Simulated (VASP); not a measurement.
# GdNi: structure and properties in VASP, part 4 of 14

Wanted: the relaxed cell of GdNi and its properties. The start is a cell from a database of measured crystal structures.

VASP 6.6.1, plane waves and PAW; the level of theory is named at each step.

Still holding for the runs below: The k-mesh is coarse for a metal. A U on the itinerant d states of such a compound is hard to justify; it moves the bands at the Fermi level and favours large moments.

So far, largest spin moment in the PAW sphere (μB): step 2 (magnetic order: ferromagnetic) 7.01; step 3 (magnetic order: antiferromagnetic within the cell) 6.95.

### 4. Magnetic order: antiferromagnetic, q = (0, 0, 1/2)

Level of this step: PBEsol, DFT+U (Gd f 7 eV, Ni d 3 eV), spin-polarised from an antiferromagnetic start; plane waves and PAW (Gd, Ni) (VASP).

System of this step: GdNi. Symmetry: Cmcm, No. 63, orthorhombic system. The conventional cell has a = 3.778 Å, b = 10.365 Å, c = 4.221 Å, α = 90.00°, β = 90.00°, γ = 90.00°. Gd has 7 Ni at 2.90 to 2.99 Å nearest. Nearest to Ni lie 2 Ni at 2.58 Å and 7 Gd at 2.90 to 2.99 Å. Farther neighbours are not listed.

Next, a pattern with opposite moments, which needs a doubled cell; q is given in the reciprocal vectors of the primitive cell.

The input, INCAR:

```
SYSTEM = GdNi
PREC = Accurate
ENCUT = 450
EDIFF = 1E-06
NELM = 150
ISMEAR = 1
SIGMA = 0.2
LREAL = .FALSE.
ALGO = Normal
GGA = PS
NBANDS = 73
ISPIN = 2
MAGMOM = 7 -7 7 -7 1 -1 1 -1
LDAU = .TRUE.
LDAUTYPE = 2
LDAUL = 3 2
LDAUU = 7 3
LDAUJ = 0 0
LDAUPRINT = 1
LASPH = .TRUE.
LMAXMIX = 6
AMIX = 0.2
BMIX = 1E-04
AMIX_MAG = 0.8
BMIX_MAG = 1E-04
LORBIT = 11
LWAVE = .FALSE.
LCHARG = .FALSE.
KPAR = 8
ISIF = 2
```

The input, POSCAR:

```
GdNi
1.0
    1.8890000000     -5.1825000000      0.0000000000
    1.8890000000      5.1825000000      0.0000000000
    0.0000000000      0.0000000000      8.4420000000
Gd Ni
4 4
Direct
    0.8600000000      0.1400000000      0.1250000000
    0.8600000000      0.1400000000      0.6250000000
    0.1400000000      0.8600000000      0.3750000000
    0.1400000000      0.8600000000      0.8750000000
    0.5720000000      0.4280000000      0.1250000000
    0.5720000000      0.4280000000      0.6250000000
    0.4280000000      0.5720000000      0.3750000000
    0.4280000000      0.5720000000      0.8750000000
```

The input, KPOINTS:

```
Automatic mesh
0
Gamma
6 6 3
0 0 0
```

PAW data sets: Gd and Ni (PBE family, release 64).

Launch:

```
> mpirun -np 8 vasp_std
```

What it wrote:

```text
[banner, memory and clock lines left out]
running    8 mpi-ranks, on    1 nodes
 distrk:  each k-point on    1 cores,    8 groups
 distr:  one band on    1 cores,    1 groups

 POSCAR found type information on POSCAR GdNi
 POSCAR found :  2 types and       8 ions
 [... a notice as in an earlier step ...]

 [... a notice as in an earlier step ...]

 LDA part: xc-table for (Slater+PW92), standard interpolation
 POSCAR, INCAR and KPOINTS ok, starting setup
 FFT: planning ... GRIDC
 FFT: planning ... GRID_SOFT
 FFT: planning ... GRID
 WAVECAR not read
 entering main loop
       N       E                     dE             d eps       ncg     rms          rms(c)
DAV:   1     0.133423489632E+04    0.13342E+04   -0.26943E+04 14706   0.674E+03
DAV:   2     0.466083359793E+03   -0.86815E+03   -0.76366E+03 16344   0.126E+03
DAV:   3     0.668327628629E+02   -0.39925E+03   -0.36623E+03 13125   0.409E+02
DAV:   4    -0.186760285417E+02   -0.85509E+02   -0.82582E+02 15680   0.190E+02
DAV:   5    -0.351193927596E+02   -0.16443E+02   -0.16057E+02 19782   0.105E+02    0.414E+02
DAV:   6    -0.603429693177E+02   -0.25224E+02   -0.30972E+01 17322   0.225E+02    0.326E+02
DAV:   7    -0.648423094564E+02   -0.44993E+01   -0.34610E+01 19709   0.868E+01    0.183E+02
DAV:   8    -0.821639602830E+02   -0.17322E+02   -0.11712E+02 18289   0.114E+02    0.510E+01
DAV:   9    -0.613207580742E+02    0.20843E+02   -0.35607E+01 17244   0.410E+02    0.171E+02
DAV:  10    -0.651125521157E+02   -0.37918E+01   -0.41404E+01 17758   0.525E+01    0.976E+01
DAV:  11    -0.661673461981E+02   -0.10548E+01   -0.10915E+01 18968   0.260E+01    0.177E+02
DAV:  12    -0.661988875005E+02   -0.31541E-01   -0.39314E+00 18280   0.157E+01    0.270E+02
DAV:  13    -0.663311019187E+02   -0.13221E+00   -0.12937E+00 18424   0.834E+00    0.289E+02
DAV:  14    -0.663009748820E+02    0.30127E-01   -0.52225E-01 16088   0.709E+00    0.256E+02
DAV:  15    -0.663317101042E+02   -0.30735E-01   -0.23851E-01 18224   0.391E+00    0.270E+02
DAV:  16    -0.663344989449E+02   -0.27888E-02   -0.78530E-02 17224   0.238E+00    0.268E+02
DAV:  17    -0.667994640981E+02   -0.46497E+00   -0.14902E+00 13339   0.132E+01    0.362E+02
DAV:  18    -0.669787420663E+02   -0.17928E+00   -0.52667E-01 19776   0.735E+00    0.398E+02
DAV:  19    -0.669705385709E+02    0.82035E-02   -0.10395E-01 19304   0.227E+00    0.381E+02
DAV:  20    -0.669758262784E+02   -0.52877E-02   -0.69421E-02 18872   0.222E+00    0.354E+02
DAV:  21    -0.670443426232E+02   -0.68516E-01   -0.35238E-02 18664   0.158E+00    0.342E+02
DAV:  22    -0.669708816329E+02    0.73461E-01   -0.14883E-02 16808   0.134E+00    0.331E+02
DAV:  23    -0.668538577416E+02    0.11702E+00   -0.29029E-02 15702   0.215E+00    0.298E+02
DAV:  24    -0.666835269019E+02    0.17033E+00   -0.74798E-02 15984   0.302E+00    0.246E+02
DAV:  25    -0.665497480356E+02    0.13378E+00   -0.10136E-01 17454   0.298E+00    0.191E+02
DAV:  26    -0.664536970736E+02    0.96051E-01   -0.73359E-02 17786   0.267E+00    0.136E+02
DAV:  27    -0.663622419832E+02    0.91455E-01   -0.99377E-02 17606   0.324E+00    0.794E+01
DAV:  28    -0.663168382848E+02    0.45404E-01   -0.86883E-02 18640   0.286E+00    0.414E+01
DAV:  29    -0.663019539460E+02    0.14884E-01   -0.49608E-02 18768   0.207E+00    0.170E+01
DAV:  30    -0.663006208700E+02    0.13331E-02   -0.19178E-02 18644   0.108E+00    0.855E+00
[...]
DAV:  38    -0.663011391297E+02    0.56667E-04   -0.45176E-05 17316   0.538E-02    0.270E+00
DAV:  39    -0.663010364076E+02    0.10272E-03   -0.24056E-05 12728   0.498E-02    0.256E+00
DAV:  40    -0.663009538232E+02    0.82584E-04   -0.18864E-05 14040   0.449E-02    0.238E+00
DAV:  41    -0.663008861764E+02    0.67647E-04   -0.10499E-05 12240   0.366E-02    0.229E+00
DAV:  42    -0.663007565227E+02    0.12965E-03   -0.37339E-05 14136   0.625E-02    0.206E+00
DAV:  43    -0.663006174279E+02    0.13909E-03   -0.71921E-05 14512   0.755E-02    0.162E+00
DAV:  44    -0.663004713686E+02    0.14606E-03   -0.13932E-04 17472   0.954E-02    0.938E-01
DAV:  45    -0.663004178232E+02    0.53545E-04   -0.68645E-05 16624   0.605E-02    0.627E-01
DAV:  46    -0.663003710573E+02    0.46766E-04   -0.69665E-05 15808   0.772E-02    0.134E-01
DAV:  47    -0.663003631217E+02    0.79355E-05   -0.36720E-05 16096   0.504E-02    0.196E-01
DAV:  48    -0.663003617806E+02    0.13411E-05   -0.92850E-06 13792   0.295E-02    0.125E-01
DAV:  49    -0.663003614736E+02    0.30705E-06   -0.13238E-06  7368   0.239E-02
   1 F= -.66300361E+02 E0= -.66299058E+02  d E =-.391183E-02  mag=     0.0000
```

Wall time 8 min (8 MPI ranks of Intel Xeon 6975P-C (Granite Rapids), shared host); peak memory 5.5 GiB; 51 min of CPU time.

From OUTCAR (step 4):

```text
  LATTYP: Found a base centered orthorhombic cell.
 ALAT       =     3.7780000000
 B/A-ratio  =     2.7435150873
 C/A-ratio  =     2.2345156167

 Found     34 irreducible k-points:

   k-points           NKPTS =     34   k-points in BZ     NKDIM =     34   number of bands    NBANDS=     73

   dimension x,y,z NGX =    40 NGY =   40 NGZ =   60
   dimension x,y,z NGXF=    80 NGYF=   80 NGZF=  120

   ENCUT  =  450.0 eV  33.07 Ry    5.75 a.u.   9.54  9.54 14.60*2*pi/ulx,y,z

   NELECT =     112.0000    total number of electrons

atom =   1  type =  1  l = 3

 onsite density matrix

spin component  1

  0.9905 -0.0000  0.0002 -0.0000 -0.0000  0.0000 -0.0000
 -0.0000  0.9906  0.0000  0.0000  0.0000  0.0000  0.0001
  0.0002  0.0000  0.9904 -0.0000  0.0000  0.0000 -0.0000
 -0.0000  0.0000 -0.0000  0.9908 -0.0000 -0.0002  0.0000
 -0.0000  0.0000  0.0000 -0.0000  0.9904  0.0000 -0.0000
  0.0000  0.0000  0.0000 -0.0002  0.0000  0.9907  0.0000
 -0.0000  0.0001 -0.0000  0.0000 -0.0000  0.0000  0.9906

spin component  2

  0.0024 -0.0000  0.0006  0.0000 -0.0000 -0.0001 -0.0000
 -0.0000  0.0028  0.0000  0.0000 -0.0001  0.0000 -0.0001
  0.0006  0.0000  0.0021  0.0000  0.0000 -0.0000 -0.0000
  0.0000  0.0000  0.0000  0.0024 -0.0000 -0.0004 -0.0000
 -0.0000 -0.0001  0.0000 -0.0000  0.0028 -0.0000  0.0005
 -0.0001  0.0000 -0.0000 -0.0004 -0.0000  0.0032  0.0000
 -0.0000 -0.0001 -0.0000 -0.0000  0.0005  0.0000  0.0026

 occupancies and eigenvectors

  o =  0.0016  v =  0.0000  0.0000  0.0000  0.0000  0.0000  0.0000  0.0000  0.6039  0.0000 -0.7970 -0.0028  0.0000  0.0113  0.0000      0.0000  0.0000  0.0000  0.0000  0.0000  0.0000  0.0000  0.0000  0.0000  0.0000  0.0000  0.0000  0.0000  0.0000
  o =  0.0022  v =  0.0000  0.0000  0.0000  0.0000  0.0000  0.0000  0.0000  0.0000  0.0391  0.0000 -0.0000 -0.6301 -0.0000  0.7755      0.0000  0.0000  0.0000  0.0000  0.0000  0.0000  0.0000  0.0000  0.0000  0.0000  0.0000  0.0000  0.0000  0.0000
  o =  0.0022  v =  0.0000  0.0000  0.0000  0.0000  0.0000  0.0000  0.0000  0.0122  0.0000  0.0070 -0.9209  0.0000 -0.3895 -0.0000      0.0000  0.0000  0.0000  0.0000  0.0000  0.0000  0.0000  0.0000  0.0000  0.0000  0.0000  0.0000  0.0000  0.0000
  o =  0.0028  v =  0.0000  0.0000  0.0000  0.0000  0.0000  0.0000  0.0000 -0.0000  0.9809 -0.0000  0.0000  0.1722 -0.0000  0.0905      0.0000  0.0000  0.0000  0.0000  0.0000  0.0000  0.0000  0.0000  0.0000  0.0000  0.0000  0.0000  0.0000  0.0000
  o =  0.0028  v =  0.0000  0.0000  0.0000  0.0000  0.0000  0.0000  0.0000 -0.7808 -0.0000 -0.5944  0.0622 -0.0000 -0.1822 -0.0000      0.0000  0.0000  0.0000  0.0000  0.0000  0.0000  0.0000  0.0000  0.0000  0.0000  0.0000  0.0000  0.0000  0.0000
  o =  0.0033  v =  0.0000  0.0000  0.0000  0.0000  0.0000  0.0000  0.0000  0.0000  0.1906  0.0000  0.0000 -0.7572 -0.0000 -0.6248      0.0000  0.0000  0.0000  0.0000  0.0000  0.0000  0.0000  0.0000  0.0000  0.0000  0.0000  0.0000  0.0000  0.0000
  o =  0.0034  v =  0.0000  0.0000  0.0000  0.0000  0.0000  0.0000  0.0000 -0.1598  0.0000 -0.1070 -0.3847 -0.0000  0.9028 -0.0000      0.0000  0.0000  0.0000  0.0000  0.0000  0.0000  0.0000  0.0000  0.0000  0.0000  0.0000  0.0000  0.0000  0.0000
  o =  0.9903  v =  0.6216  0.0000 -0.7820 -0.0232 -0.0000 -0.0395 -0.0000  0.0000  0.0000  0.0000  0.0000  0.0000  0.0000  0.0000      0.0000  0.0000  0.0000  0.0000  0.0000  0.0000  0.0000  0.0000  0.0000  0.0000  0.0000  0.0000  0.0000  0.0000
  o =  0.9904  v =  0.0000 -0.1387 -0.0000  0.0000  0.9622  0.0000  0.2345  0.0000  0.0000  0.0000  0.0000  0.0000  0.0000  0.0000      0.0000  0.0000  0.0000  0.0000  0.0000  0.0000  0.0000  0.0000  0.0000  0.0000  0.0000  0.0000  0.0000  0.0000
  o =  0.9905  v =  0.0000 -0.4602  0.0000  0.0000 -0.2722  0.0000  0.8451  0.0000  0.0000  0.0000  0.0000  0.0000  0.0000  0.0000      0.0000  0.0000  0.0000  0.0000  0.0000  0.0000  0.0000  0.0000  0.0000  0.0000  0.0000  0.0000  0.0000  0.0000
  o =  0.9906  v =  0.2965  0.0000  0.2890 -0.5122 -0.0000 -0.7525  0.0000  0.0000  0.0000  0.0000  0.0000  0.0000  0.0000  0.0000      0.0000  0.0000  0.0000  0.0000  0.0000  0.0000  0.0000  0.0000  0.0000  0.0000  0.0000  0.0000  0.0000  0.0000
  o =  0.9907  v = -0.7186  0.0000 -0.5478 -0.3375  0.0000 -0.2639  0.0000  0.0000  0.0000  0.0000  0.0000  0.0000  0.0000  0.0000      0.0000  0.0000  0.0000  0.0000  0.0000  0.0000  0.0000  0.0000  0.0000  0.0000  0.0000  0.0000  0.0000  0.0000
  o =  0.9907  v = -0.0000 -0.8769 -0.0000 -0.0000 -0.0093 -0.0000 -0.4805  0.0000  0.0000  0.0000  0.0000  0.0000  0.0000  0.0000      0.0000  0.0000  0.0000  0.0000  0.0000  0.0000  0.0000  0.0000  0.0000  0.0000  0.0000  0.0000  0.0000  0.0000
  o =  0.9909  v = -0.0965  0.0000 -0.0697  0.7895  0.0000 -0.6022  0.0000  0.0000  0.0000  0.0000  0.0000  0.0000  0.0000  0.0000      0.0000  0.0000  0.0000  0.0000  0.0000  0.0000  0.0000  0.0000  0.0000  0.0000  0.0000  0.0000  0.0000  0.0000

atom =   2  type =  1  l = 3

 onsite density matrix

spin component  1

  0.0024  0.0000  0.0006  0.0000  0.0000 -0.0001 -0.0000
  0.0000  0.0028 -0.0000  0.0000 -0.0001 -0.0000 -0.0001
  0.0006 -0.0000  0.0021  0.0000  0.0000 -0.0000  0.0000
  0.0000  0.0000  0.0000  0.0024  0.0000 -0.0004 -0.0000
  0.0000 -0.0001  0.0000  0.0000  0.0028 -0.0000  0.0005
 -0.0001 -0.0000 -0.0000 -0.0004 -0.0000  0.0032  0.0000
[...]
o =  0.8304  v =  0.0000  0.0000  0.0000  0.0000  0.0000  0.0000 -0.1974 -0.6518 -0.0000  0.7323      0.0000  0.0000  0.0000  0.0000  0.0000  0.0000  0.0000  0.0000  0.0000  0.0000
  o =  0.8352  v =  0.0000  0.2780 -0.7123  0.0000  0.6445  0.0000  0.0000  0.0000  0.0000  0.0000      0.0000  0.0000  0.0000  0.0000  0.0000  0.0000  0.0000  0.0000  0.0000  0.0000
  o =  0.8645  v =  0.0000  0.0000  0.0000  0.0000  0.0000 -0.9912  0.0000 -0.0000  0.1326  0.0000      0.0000  0.0000  0.0000  0.0000  0.0000  0.0000  0.0000  0.0000  0.0000  0.0000
  o =  0.8655  v =  0.0000  0.0000  0.0000  0.0000  0.0000  0.0000 -0.0308  0.7507  0.0000  0.6599      0.0000  0.0000  0.0000  0.0000  0.0000  0.0000  0.0000  0.0000  0.0000  0.0000
  o =  0.8753  v = -0.9404  0.0000  0.0000 -0.3401 -0.0000  0.0000  0.0000  0.0000  0.0000  0.0000      0.0000  0.0000  0.0000  0.0000  0.0000  0.0000  0.0000  0.0000  0.0000  0.0000
  o =  0.8771  v =  0.0000  0.0405  0.6790  0.0000  0.7330  0.0000  0.0000  0.0000  0.0000  0.0000      0.0000  0.0000  0.0000  0.0000  0.0000  0.0000  0.0000  0.0000  0.0000  0.0000
  o =  0.8814  v =  0.0000  0.0000  0.0000  0.0000  0.0000  0.1326  0.0000 -0.0000  0.9912  0.0000      0.0000  0.0000  0.0000  0.0000  0.0000  0.0000  0.0000  0.0000  0.0000  0.0000
  o =  0.8846  v = -0.3401 -0.0000 -0.0000  0.9404 -0.0000  0.0000  0.0000  0.0000  0.0000  0.0000      0.0000  0.0000  0.0000  0.0000  0.0000  0.0000  0.0000  0.0000  0.0000  0.0000

 E-fermi :   4.6564

 spin component 1
 k-point     1 :       0.0000    0.0000    0.0000
  band No.  band energies     occupation
    ...
     50       3.1185      1.00000
     51       3.3126      1.00000
     52       3.3651      1.00000
     53       3.3760      1.00000
     54       3.4270      1.00000
     55       5.1326     -0.00194
     56       5.1342     -0.00187
     57       5.5700     -0.00000
     58       5.6005     -0.00000
     59       5.8129     -0.00000
    ...

 k-point     2 :       0.1667    0.0000    0.0000
  band No.  band energies     occupation
    ...
     50       3.1280      1.00000
     51       3.3581      1.00000
     52       3.3909      1.00000
     53       3.3983      1.00000
     54       3.4478      1.00000
     55       4.7370      0.18766
     56       5.0427     -0.00990
     57       5.0794     -0.00542
     58       5.2954     -0.00003
     59       5.5362     -0.00000
    ...

 k-point     3 :       0.3333   -0.0000    0.0000
  band No.  band energies     occupation
    ...
     51       3.2743      1.00000
     52       3.4508      1.00000
     53       3.4531      1.00000
     54       3.5588      1.00000
     55       4.1938      1.00256
     56       4.8182      0.00771
     57       4.9133     -0.03494
     58       4.9472     -0.02964
     59       5.1481     -0.00139
     60       5.6109     -0.00000
    ...

 k-point     4 :       0.5000    0.0000    0.0000
  band No.  band energies     occupation
    ...
     52       3.4103      1.00000
     53       3.4984      1.00000
     54       3.5080      1.00000
     55       4.1660      1.00143
     56       4.5889      0.76830
     57       4.9750     -0.02338
     58       4.9790     -0.02245
     59       5.2443     -0.00013
     60       5.3152     -0.00002
     61       5.4108     -0.00000
    ...

  Total       -4.3720812     -5.0929122     -5.5975211      0.0000000     -0.0502353      0.0000000
  in kB      -42.3791445    -49.3662520    -54.2574909      0.0000000     -0.4869371      0.0000000
  external PRESSURE =     -48.6676291 kB  Pullay stress =       0.0000000 kB

  energy-cutoff  :      450.00
  volume of cell :      165.29
      direct lattice vectors                 reciprocal lattice vectors
     1.889000000 -5.182500000  0.000000000     0.264690312 -0.096478534  0.000000000
     1.889000000  5.182500000  0.000000000     0.264690312  0.096478534  0.000000000
     0.000000000  0.000000000  8.442000000     0.000000000  0.000000000  0.118455342

 POSITION                                       TOTAL-FORCE (eV/Angst)
 -----------------------------------------------------------------------------------
      1.88900     -3.73140      1.05525         0.000000     -0.317913      0.025291
      1.88900     -3.73140      5.27625         0.000000     -0.317913      0.025291
      1.88900      3.73140      3.16575         0.000000      0.317913     -0.025291
      1.88900      3.73140      7.38675         0.000000      0.317913     -0.025291
      1.88900     -0.74628      1.05525         0.000000      0.101044     -0.000250
      1.88900     -0.74628      5.27625         0.000000      0.101044     -0.000250
      1.88900      0.74628      3.16575         0.000000     -0.101044      0.000250
      1.88900      0.74628      7.38675         0.000000     -0.101044      0.000250
 -----------------------------------------------------------------------------------
    total drift:                                0.000000      0.000000      0.000000

  FREE ENERGIE OF THE ION-ELECTRON SYSTEM (eV)
  ---------------------------------------------------
  free  energy   TOTEN  =       -66.3003614736 eV

  energy  without entropy=      -66.2964496445  energy(sigma->0) =      -66.29905753

 total charge
# of ion       s       p       d       f       tot
--------------------------------------------------
    1        2.067   5.578   0.567   6.947  15.159
    2        2.067   5.578   0.567   6.947  15.159
    3        2.067   5.578   0.567   6.947  15.159
    4        2.067   5.578   0.567   6.947  15.159
    5        0.557   0.281   8.528   0.000   9.366
    6        0.557   0.281   8.528   0.000   9.366
    7        0.557   0.281   8.528   0.000   9.366
    8        0.557   0.281   8.528   0.000   9.366
--------------------------------------------------
tot         10.498  23.436  36.380  27.786  98.100

 magnetization (x)
# of ion       s       p       d       f       tot
--------------------------------------------------
    1        0.005  -0.066   0.109   6.911   6.958
    2       -0.005   0.066  -0.109  -6.911  -6.958
    3        0.005  -0.066   0.109   6.911   6.958
    4       -0.005   0.066  -0.109  -6.911  -6.958
    5       -0.006   0.014  -0.040   0.000  -0.032
    6        0.006  -0.014   0.040   0.000   0.032
    7       -0.006   0.014  -0.040   0.000  -0.032
    8        0.006  -0.014   0.040   0.000   0.032
--------------------------------------------------
tot          0.000   0.000   0.000   0.000   0.000

[... 2 parts as in an earlier step ...]

[... 6 further parts left out ...]
```

At this level the cell is under a tension of 4.9 GPa, so at these settings it is away from equilibrium.

This step gave:

```
SCF cycles              : 49
electrons               : 112
bands                   : 73
irreducible k-points    : 34
symmetry operations     : 4
free energy (TOTEN)     : -66.3004 eV
energy at zero smearing : -66.2991 eV
Fermi energy            : 4.656 eV
pressure                : -4.867 GPa
```

Spin moment in the PAW sphere by atom:

| atom | spin moment in the PAW sphere (μB) |
| --- | --- |
| Gd1 | 6.96 |
| Gd2 | -6.96 |
| Gd3 | 6.96 |
| Gd4 | -6.96 |
| Ni5 | -0.03 |
| Ni6 | 0.03 |
| Ni7 | -0.03 |
| Ni8 | 0.03 |

Force by atom:

```
atom  x (eV/Å)  y (eV/Å)  z (eV/Å)   size
 Gd1     0.000    -0.318     0.025  0.319
 Gd2     0.000    -0.318     0.025  0.319
 Gd3     0.000     0.318    -0.025  0.319
 Gd4     0.000     0.318    -0.025  0.319
 Ni5     0.000     0.101     0.000  0.101
 Ni6     0.000     0.101     0.000  0.101
 Ni7     0.000    -0.101     0.000  0.101
 Ni8     0.000    -0.101     0.000  0.101
```

The energy lies +7.3 meV an atom from the first pattern. The run ends antiferromagnetic with a largest moment of 6.96 μB, and the mesh shows no gap.

(Part 4 of 14 ends here.)

[Lines on the potential files, build, host, timing and source positions are cut from VASP's logs without a mark.]

[Logs are printed without paths, hosts, clocks, repeated set-up lines and the standing remarks that a program may print on its own settings, such as how far it seeks lower states.]

[Hosts, paths, dates, database ids (printed as entryN), source tags and the programs' standing remarks are cut or masked in the printed files.]

[A measured line is paired with the nearest computed mode of its activity, which favours agreement.]

[In band tables of VASP the shares of atoms and orbitals are scaled to a sum of 1 inside the atoms' spheres.]
